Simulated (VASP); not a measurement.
Method: r2SCAN meta-GGA, VASP's PBE PAW potentials (set 64) (plane waves; VASP).

VASP input:

File POSCAR:
```
BaTiO3
1
    4.0084399891     0.0000000000    -0.0000000000
    0.0000000000     4.0084399891     0.0000000000
    0.0000000000     0.0000000000     4.0084399891
Ba Ti O
1 1 3
Direct
  0.0000000000   0.0000000000   0.0000000000
  0.5000000000   0.5000000000   0.5000000000
  0.5000000000   0.0000000000   0.5000000000
  0.0000000000   0.5000000000   0.5000000000
  0.5000000000   0.5000000000   0.0000000000
```

### KPOINTS
```
Automatic mesh
0
Gamma
7 7 7
0 0 0
```

### INCAR
```
SYSTEM=BaTiO3
PREC=Accurate; ENCUT=520; LREAL=.FALSE.
LASPH=.TRUE.; NBANDS=72
EDIFF=1E-7; NELM=100; ALGO=Normal
LMAXMIX=4; LMIXTAU=.TRUE.
ISMEAR=0; SIGMA=0.01
METAGGA=R2SCAN
LWAVE=.FALSE.; LCHARG=.FALSE.; NEDOS=1001
LOPTICS=.TRUE.; LPEAD=.TRUE.; CSHIFT=0.1
```

POTCAR, in this order: Ba_sv Ti_sv O (PBE.64 set). Program: vasp_std.

Output of the run:

### OSZICAR
```
       N       E                     dE             d eps       ncg     rms          rms(c)
DAV:   1     0.320582891424E+03    0.32058E+03   -0.16026E+04  2880   0.616E+02
DAV:   2    -0.632388854488E+02   -0.38382E+03   -0.35367E+03  3024   0.209E+02
DAV:   3    -0.961117374832E+02   -0.32873E+02   -0.31481E+02  3808   0.589E+01
DAV:   4    -0.972960715940E+02   -0.11843E+01   -0.11788E+01  3440   0.929E+00
DAV:   5    -0.973065574714E+02   -0.10486E-01   -0.10485E-01  3328   0.819E-01    0.231E+01
DAV:   6    -0.749098958370E+02    0.22397E+02   -0.83683E+00  3312   0.262E+01    0.723E+00
DAV:   7    -0.735661913641E+02    0.13437E+01   -0.17734E+00  3200   0.481E+00    0.425E+00
DAV:   8    -0.764417443823E+02   -0.28756E+01   -0.98737E-01  3104   0.385E+00    0.256E+00
DAV:   9    -0.741037246122E+02    0.23380E+01   -0.73430E-01  3000   0.352E+00    0.103E+00
DAV:  10    -0.741579717382E+02   -0.54247E-01   -0.72812E-02  3248   0.132E+00    0.512E-01
DAV:  11    -0.741673274093E+02   -0.93557E-02   -0.13418E-02  3432   0.351E-01    0.507E-01
DAV:  12    -0.741752656785E+02   -0.79383E-02   -0.19983E-04  3432   0.566E-02    0.469E-01
DAV:  13    -0.742320287100E+02   -0.56763E-01   -0.24261E-02  3184   0.750E-01    0.243E-01
DAV:  14    -0.742294544282E+02    0.25743E-02   -0.37849E-03  3536   0.206E-01    0.245E-01
DAV:  15    -0.742357215481E+02   -0.62671E-02   -0.10513E-03  3024   0.160E-01    0.135E-01
DAV:  16    -0.742352937862E+02    0.42776E-03   -0.59847E-04  3568   0.697E-02    0.478E-02
DAV:  17    -0.742355013317E+02   -0.20755E-03   -0.10992E-04  3128   0.442E-02    0.310E-02
DAV:  18    -0.742355150496E+02   -0.13718E-04   -0.24043E-05  3384   0.177E-02    0.769E-03
DAV:  19    -0.742355180913E+02   -0.30417E-05   -0.41810E-06  3232   0.809E-03    0.208E-03
DAV:  20    -0.742355181379E+02   -0.46562E-07   -0.60723E-07  3248   0.343E-03
   1 F= -.74235518E+02 E0= -.74235518E+02  d E =-.102060E-87
 imaginary and real dielectric function
```

File OUTCAR:
```
------------------------ aborting loop because EDIFF is reached ----------------------------------------
  FORCE on cell =-STRESS in cart. coord.  units (eV):
  Direction    XX          YY          ZZ          XY          YZ          ZX
  --------------------------------------------------------------------------------------
  Total       -0.0009071     -0.0009071     -0.0009071      0.0000000      0.0000000     -0.0000000
  in kB       -0.0225652     -0.0225652     -0.0225652      0.0000000      0.0000000     -0.0000000
  external PRESSURE =      -0.0225652 kB  Pullay stress =       0.0000000 kB
  volume of cell :       64.41
      direct lattice vectors                 reciprocal lattice vectors
     4.008439989  0.000000000  0.000000000     0.249473611  0.000000000  0.000000000
     0.000000000  4.008439989  0.000000000     0.000000000  0.249473611  0.000000000
     0.000000000  0.000000000  4.008439989     0.000000000  0.000000000  0.249473611
 POSITION                                       TOTAL-FORCE (eV/Angst)
 -----------------------------------------------------------------------------------
      0.00000      0.00000      0.00000         0.000000      0.000000      0.000000
      2.00422      2.00422      2.00422         0.000000      0.000000      0.000000
      2.00422      0.00000      2.00422         0.000000      0.000000      0.000000
      0.00000      2.00422      2.00422         0.000000      0.000000      0.000000
      2.00422      2.00422      0.00000         0.000000      0.000000      0.000000
 -----------------------------------------------------------------------------------
    total drift:                                0.000000      0.000000     -0.000000
  FREE ENERGIE OF THE ION-ELECTRON SYSTEM (eV)
  ---------------------------------------------------
  free  energy   TOTEN  =       -74.2355181379 eV

  energy  without entropy=      -74.2355181379  energy(sigma->0) =      -74.23551814

 plasma frequency squared (from intraband transitions) (eV^2)
  --------------------------------------------------------------------------------------
       0.000       0.000       0.000
       0.000       0.000       0.000
       0.000       0.000       0.000

 plasma frequency squared (from interband transitions, int dw w eps(2)(w)) (eV^2)
  --------------------------------------------------------------------------------------
     664.300       0.000      -0.000      -0.000      -0.000      -0.000
      -0.000       0.000     664.300       0.000       0.000      -0.000
      -0.000       0.000       0.000       0.000     664.300       0.000
```
(Selected blocks of OUTCAR.)

OUTCAR:
```
 val. band max:        3.4360405478   @ k =   0.4286   0.4286   0.4286

 cond. band min:       5.6215222087   @ k =   0.0000   0.0000   0.0000


 Fermi energy:         3.5752063748

 k-point     1 :       0.0000    0.0000    0.0000
  band No.  band energies     occupation
      1     -55.4055      2.00000
      2     -30.5609      2.00000
      3     -30.5609      2.00000
      4     -30.5608      2.00000
      5     -21.9836      2.00000
      6     -14.3533      2.00000
      7     -13.7284      2.00000
      8     -13.7284      2.00000
      9      -6.7313      2.00000
     10      -6.7313      2.00000
     11      -6.7313      2.00000
     12       1.1262      2.00000
     13       1.1262      2.00000
     14       1.1262      2.00000
     15       2.3803      2.00000
     16       2.3803      2.00000
     17       2.3803      2.00000
     18       3.3371      2.00000
     19       3.3371      2.00000
     20       3.3371      2.00000
     21       5.6215      0.00000
     22       5.6215      0.00000
     23       5.6215      0.00000
     24       7.6341      0.00000
     25       7.6341      0.00000
     26       9.0931      0.00000
     27       9.0931      0.00000
     28      11.7553      0.00000
     29      12.6688      0.00000
     30      12.6688      0.00000
     31      12.6688      0.00000
     32      19.2876      0.00000
     33      21.6888      0.00000
     34      21.6888      0.00000
     35      21.6888      0.00000
     36      24.5644      0.00000
     37      25.3128      0.00000
     38      25.3128      0.00000
     39      25.3128      0.00000
     40      25.8581      0.00000
     41      25.8581      0.00000
     42      25.8581      0.00000
     43      27.5167      0.00000
     44      27.5167      0.00000
     45      32.4926      0.00000
     46      32.4926      0.00000
     47      32.4926      0.00000
     48      33.9130      0.00000
     49      33.9130      0.00000
     50      33.9130      0.00000
     51      36.0807      0.00000
...
```

The dielectric response may not be converged in the k-mesh; for small gaps it tends to come out too large. Unless said otherwise, spin-orbit coupling is left out, though it shifts the bands of the heavy elements here.

The compound is BaTiO3 in the cubic perovskite structure, the ideal cubic form; the compound distorts at low or room temperature. It was relaxed first. The band edges are read on the 7×7×7 mesh, which misses the zone corner R (0.5, 0.5, 0.5), where the valence band has its top; the true indirect gap runs from R to Γ and is slightly smaller than these edges give.
